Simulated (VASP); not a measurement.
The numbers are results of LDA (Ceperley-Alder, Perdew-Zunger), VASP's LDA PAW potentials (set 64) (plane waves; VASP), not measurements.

VASP ran on this input.

INCAR:
```
! general
SYSTEM  =  AlB2
PREC    =  Accurate
ENCUT   =  520   ! plane-wave cut-off (eV)
LREAL   =  .False.   ! projection in real space or not
LASPH   =  .True.

! electronic loop
EDIFF   =  1E-7
NELM    =  100   ! most electronic steps
ALGO    =  Normal

! smearing
ISMEAR  =  -5

! ions
ISIF    =  2   ! forces and stress, cell fixed

! output
LWAVE   =  .False.
LCHARG  =  .True.
LORBIT  =  11
NEDOS   =  601

! other
LEFG    =  .True.
```

KPOINTS:
```
Automatic mesh
0
Gamma
13 13 11
0 0 0
```

POSCAR:
```
AlB2
2.974090
  0.4999999861  -0.8660252289   0.0000000000
  0.4999999861   0.8660252289   0.0000000000
  0.0000000000   0.0000000000   1.0877408383
Al B
1 2
Cartesian
  0.0000000000   0.0000000000   0.0000000000
  0.4999999861   0.2886756536   0.5438704192
  0.4999999861  -0.2886756536   0.5438704192
```

POTCAR, in this order: Al B (LDA.64 set). Program: vasp_std.

What VASP printed:

**OSZICAR**
```
       N       E                     dE             d eps       ncg     rms          rms(c)
DAV:   1     0.317929828225E+01    0.31793E+01   -0.39866E+03  2128   0.878E+02
DAV:   2    -0.208716590513E+02   -0.24051E+02   -0.23624E+02  2848   0.125E+02
DAV:   3    -0.211399564554E+02   -0.26830E+00   -0.26772E+00  2648   0.159E+01
DAV:   4    -0.211405178425E+02   -0.56139E-03   -0.56858E-03  3296   0.632E-01
DAV:   5    -0.211405181802E+02   -0.33768E-06   -0.33842E-06  2656   0.898E-03    0.563E+00
DAV:   6    -0.195671807616E+02    0.15733E+01   -0.35683E+00  2344   0.112E+01    0.237E+00
DAV:   7    -0.193550875763E+02    0.21209E+00   -0.10622E+00  2720   0.612E+00    0.769E-01
DAV:   8    -0.193507091862E+02    0.43784E-02   -0.16347E-02  2288   0.138E+00    0.166E-01
DAV:   9    -0.193505624734E+02    0.14671E-03   -0.17465E-03  2808   0.255E-01    0.527E-02
DAV:  10    -0.193505368197E+02    0.25654E-04   -0.43234E-05  2608   0.567E-02    0.204E-02
DAV:  11    -0.193505342955E+02    0.25243E-05   -0.14273E-06  2952   0.105E-02    0.408E-03
DAV:  12    -0.193505345405E+02   -0.24507E-06   -0.17766E-08  1968   0.121E-03    0.152E-03
DAV:  13    -0.193505343743E+02    0.16624E-06   -0.54149E-09  1448   0.519E-04    0.102E-04
DAV:  14    -0.193505344154E+02   -0.41115E-07   -0.58152E-10  1320   0.208E-04
   1 F= -.19350534E+02 E0= -.19350534E+02  d E =0.000000E+00
```

### OUTCAR
```
------------------------ aborting loop because EDIFF is reached ----------------------------------------
  FORCE on cell =-STRESS in cart. coord.  units (eV):
  Direction    XX          YY          ZZ          XY          YZ          ZX
  --------------------------------------------------------------------------------------
  Total        0.0712390      0.0712389     -0.2184726      0.0000000     -0.0000000      0.0000000
  in kB        4.6058508      4.6058492    -14.1250247      0.0000000     -0.0000000      0.0000000
  external PRESSURE =      -1.6377749 kB  Pullay stress =       0.0000000 kB
  volume of cell :       24.78
      direct lattice vectors                 reciprocal lattice vectors
     1.487044959 -2.575636973  0.000000000     0.336237312 -0.194126737  0.000000000
     1.487044959  2.575636973  0.000000000     0.336237312  0.194126737  0.000000000
     0.000000000  0.000000000  3.235039150     0.000000000  0.000000000  0.309115270
 POSITION                                       TOTAL-FORCE (eV/Angst)
 -----------------------------------------------------------------------------------
      0.00000      0.00000      0.00000        -0.000000      0.000000      0.000000
      1.48704      0.85855      1.61752         0.000000     -0.000000      0.000000
      1.48704     -0.85855      1.61752        -0.000000      0.000000      0.000000
 -----------------------------------------------------------------------------------
    total drift:                                0.000000     -0.000000      0.000000
  FREE ENERGIE OF THE ION-ELECTRON SYSTEM (eV)
  ---------------------------------------------------
  free  energy   TOTEN  =       -19.3505344154 eV

  energy  without entropy=      -19.3505344154  energy(sigma->0) =      -19.35053442

 total charge

# of ion       s       p       d       tot
------------------------------------------
    1        0.364   0.371   0.000   0.735
    2        0.675   1.387   0.000   2.063
    3        0.675   1.387   0.000   2.063
--------------------------------------------------
tot          1.715   3.145   0.000   4.861

 Electric field gradients after diagonalization (V/A^2)
 (convention: |V_zz| > |V_xx| > |V_yy|)
----------------------------------------------------------------------
 ion       V_xx      V_yy      V_zz     asymmetry (V_yy - V_xx)/ V_zz
----------------------------------------------------------------------
   1       0.150     0.150    -0.300       0.000
   2      -6.007    -6.007    12.013       0.000
   3      -6.007    -6.007    12.013       0.000
```
(Selected blocks of OUTCAR.)

For a metal the tetrahedron method with Blöchl corrections gives inexact stress and forces.

The compound is AlB2 in the AlB2 type structure. It was relaxed first. The electron count is odd and the run is not spin-polarised, which forces a metal.
